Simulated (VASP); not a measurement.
Calculation: vdW-DF2, VASP's PBE PAW potentials (set 64) (plane waves; VASP).

Input for VASP

**POSCAR**
```
Cu3Au
3.923680
  1.0000001273   0.0000000000   0.0000000000
  0.0000000000   1.0000001273   0.0000000000
  0.0000000000   0.0000000000   1.0000001273
Cu Au
3 1
direct
  0.0000000000   0.5000000000   0.5000000000
  0.5000000000   0.0000000000   0.5000000000
  0.5000000000   0.5000000000   0.0000000000
  0.0000000000   0.0000000000   0.0000000000
```

INCAR:
```
SYSTEM = Cu3Au
LORBIT = 11   # lm-projected
NELM = 100   # most electronic steps
AGGAC = 0.0
ENCUT = 520   # plane-wave cut-off (eV)
LWAVE = F
LASPH = T   # aspherical one-centre terms
ZAB_VDW = -1.8867
LMAXMIX = 6   # l cut-off of mixed one-centre charges
ISIF = 2   # forces and stress, cell fixed
EDIFF = 1E-7
PREC = Accurate
ISMEAR = -5   # tetrahedra, Bloechl
LCHARG = T
NEDOS = 601   # DOS grid
LUSE_VDW = T
GGA = ML
ALGO = Normal   # blocked Davidson
LREAL = F
```

KPOINTS:
```
K-points
0
gamma
  9 9 9
0 0 0
```

POTCAR, in this order: Cu Au (PBE.64 set). Program: vasp_std.

The resulting files:

**OUTCAR**
```
 ion  position               nearest neighbor table
   1  0.000  0.500  0.500-   2 2.77   3 2.77   4 2.77   3 2.77   4 2.77   2 2.77   4 2.77   4 2.77
                             2 2.77   3 2.77   3 2.77   2 2.77
   2  0.500  0.000  0.500-   1 2.77   3 2.77   4 2.77   3 2.77   4 2.77   1 2.77   3 2.77   3 2.77
                             1 2.77   4 2.77   4 2.77   1 2.77
   3  0.500  0.500  0.000-   1 2.77   2 2.77   4 2.77   1 2.77   2 2.77   2 2.77   4 2.77   2 2.77
                             1 2.77   4 2.77   1 2.77   4 2.77
   4  0.000  0.000  0.000-   1 2.77   2 2.77   3 2.77   1 2.77   2 2.77   1 2.77   3 2.77   1 2.77
                             2 2.77   3 2.77   2 2.77   3 2.77
  LATTYP: Found a simple cubic cell.
 ALAT       =     3.9236804995
 Subroutine PRICEL returns:
 Original cell was already a primitive cell.
 Subroutine GETGRP returns: Found 48 space group operations
The static configuration has the point symmetry O_h .
The dynamic configuration has the point symmetry O_h .
 Subroutine INISYM returns: Found 48 space group operations
 Subroutine IBZKPT returns following result:
 Found     35 irreducible k-points:

 Following reciprocal coordinates:
            Coordinates               Weight
  0.000000  0.000000  0.000000      1.000000
  0.111111  0.000000  0.000000      6.000000
  0.222222  0.000000  0.000000      6.000000
...
```

OSZICAR:
```
       N       E                     dE             d eps       ncg     rms          rms(c)
DAV:   1     0.373232602957E+03    0.37323E+03   -0.20591E+04  1860   0.261E+03
DAV:   2     0.351281805093E+02   -0.33810E+03   -0.32864E+03  1828   0.437E+02
DAV:   3    -0.207672793364E+01   -0.37205E+02   -0.35296E+02  2390   0.182E+02
DAV:   4    -0.337860409967E+01   -0.13019E+01   -0.12924E+01  2512   0.362E+01
DAV:   5    -0.339348948856E+01   -0.14885E-01   -0.14840E-01  2582   0.341E+00    0.120E+01
DAV:   6    -0.221643143534E+01    0.11771E+01   -0.21901E+01  2144   0.100E+02    0.645E+00
DAV:   7    -0.135969659980E+01    0.85673E+00   -0.52029E+00  2178   0.735E+01    0.330E+00
DAV:   8    -0.135918605592E+01    0.51054E-03   -0.31928E-01  2520   0.669E+00    0.231E+00
DAV:   9    -0.136345575938E+01   -0.42697E-02   -0.21399E-01  2802   0.109E+01    0.156E+00
DAV:  10    -0.134223060652E+01    0.21225E-01   -0.11561E-01  2942   0.945E+00    0.161E-01
DAV:  11    -0.134346567565E+01   -0.12351E-02   -0.13641E-02  2184   0.114E+00    0.258E-01
DAV:  12    -0.134294877609E+01    0.51690E-03   -0.75092E-04  2798   0.450E-01    0.646E-02
DAV:  13    -0.134278599584E+01    0.16278E-03   -0.26690E-04  2732   0.172E-01    0.146E-02
DAV:  14    -0.134277031766E+01    0.15678E-04   -0.17312E-05  2394   0.461E-02    0.258E-03
DAV:  15    -0.134276604977E+01    0.42679E-05   -0.17155E-06  2704   0.243E-02    0.401E-03
DAV:  16    -0.134276901917E+01   -0.29694E-05   -0.29889E-07  1256   0.163E-02    0.107E-03
DAV:  17    -0.134277143206E+01   -0.24129E-05   -0.20220E-07  1376   0.558E-03    0.752E-04
DAV:  18    -0.134277138558E+01    0.46476E-07   -0.54037E-08   988   0.315E-03
   1 F= -.13427714E+01 E0= -.13427714E+01  d E =0.000000E+00
```

File OUTCAR:
```
------------------------ aborting loop because EDIFF is reached ----------------------------------------
  FORCE on cell =-STRESS in cart. coord.  units (eV):
  Direction    XX          YY          ZZ          XY          YZ          ZX
  --------------------------------------------------------------------------------------
  Total       -0.1653042     -0.1653042     -0.1653042     -0.0000000      0.0000000     -0.0000000
  in kB       -4.3844348     -4.3844348     -4.3844348     -0.0000000      0.0000000     -0.0000000
  external PRESSURE =      -4.3844348 kB  Pullay stress =       0.0000000 kB
  volume of cell :       60.41
      direct lattice vectors                 reciprocal lattice vectors
     3.923680500  0.000000000  0.000000000     0.254862749  0.000000000  0.000000000
     0.000000000  3.923680500  0.000000000     0.000000000  0.254862749  0.000000000
     0.000000000  0.000000000  3.923680500     0.000000000  0.000000000  0.254862749
  FREE ENERGIE OF THE ION-ELECTRON SYSTEM (eV)
  ---------------------------------------------------
  free  energy   TOTEN  =        -1.3427713856 eV

  energy  without entropy=       -1.3427713856  energy(sigma->0) =       -1.34277139

 total charge

# of ion       s       p       d       tot
------------------------------------------
    1        0.398   0.263   9.252   9.913
    2        0.398   0.263   9.252   9.913
    3        0.398   0.263   9.252   9.913
    4        0.630   0.355   8.697   9.681
--------------------------------------------------
tot          1.824   1.144  36.453  39.421
```
(Selected blocks of OUTCAR.)

OUTCAR:
```
 val. band max:        6.9197585112   @ k =   0.2222   0.2222   0.0000

 cond. band min:       6.5970505017   @ k =   0.3333   0.3333   0.0000


 Fermi energy:         6.7331608789

 k-point     1 :       0.0000    0.0000    0.0000
  band No.  band energies     occupation
      1      -1.7592      2.00000
      2       1.2160      2.00000
      3       1.2160      2.00000
      4       1.8497      2.00000
      5       1.8497      2.00000
      6       1.8497      2.00000
      7       2.7690      2.00000
      8       3.8684      2.00000
      9       3.8684      2.00000
     10       3.8684      2.00000
     11       4.5276      2.00000
     12       4.5276      2.00000
     13       5.0248      2.00000
     14       5.0273      2.00000
     15       5.0273      2.00000
     16       5.1512      2.00000
     17       5.1512      2.00000
     18       5.1512      2.00000
     19       5.2264      2.00000
     20       5.2264      2.00000
     21       5.2264      2.00000
     22       8.2783      0.00000
     23       8.2783      0.00000
     24       8.2783      0.00000
     25      11.7662      0.00000
     26      12.9289      0.00000

 k-point     2 :       0.1111    0.0000    0.0000
  band No.  band energies     occupation
      1      -1.6253      2.00000
      2       1.2621      2.00000
      3       1.2731      2.00000
      4       1.8724      2.00000
      5       1.8781      2.00000
      6       1.8781      2.00000
      7       2.8004      2.00000
      8       3.8399      2.00000
      9       3.8917      2.00000
     10       3.8917      2.00000
     11       4.4879      2.00000
     12       4.5417      2.00000
     13       4.9795      2.00000
     14       4.9844      2.00000
     15       4.9914      2.00000
     16       4.9914      2.00000
     17       5.0117      2.00000
     18       5.1302      2.00000
     19       5.1302      2.00000
     20       5.1513      2.00000
     21       5.2264      2.00000
     22       7.3796      0.04710
...
```

For a metal the tetrahedron method with Blöchl corrections gives inexact stress and forces. Unless said otherwise, spin-orbit coupling is left out, though it shifts the bands of the heavy elements here.

The compound is Cu3Au in the L1_2 structure. It was relaxed first, which changed the volume by +15 %.
